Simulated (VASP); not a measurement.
Input:

```xyz
4
Lattice="1.9225 -3.3299 0.0000 1.9225 3.3299 0.0000 0.0000 0.0000 6.2991" Properties=species:S:1:pos:R:3 pbc="T T T"
Zn     1.9225    -1.1100     3.1503
Zn     1.9225     1.1100     0.0007
S      1.9225    -1.1100     5.5110
S      1.9225     1.1100     2.3614
```

Calculation: PBE GGA, VASP's PBE PAW potentials (set 64) (plane waves; VASP 6.6.1). Numerical set-up: 400 eV cut-off, 8×8×4 Γ-centred mesh, tetrahedra with Blöchl corrections, potentials Zn S.

The cores are frozen, which limits the accuracy of field gradients.

Question: Give the principal components of the electric field gradient (V/Å²) and the asymmetry η at each nucleus.

Answer: 
```csv
atom,Vxx,Vyy,Vzz,η
Zn1,-0.3,-0.3,0.7,0.02
Zn2,-0.3,-0.3,0.7,0.02
S3,-1.1,-1.1,2.2,0.00
S4,-1.1,-1.1,2.2,0.00
```

The compound is ZnS in the wurtzite structure, the high-temperature form. It was relaxed first. Every atom sits on a threefold axis, so η is zero by symmetry; the 0.02 at Zn is numerical noise.
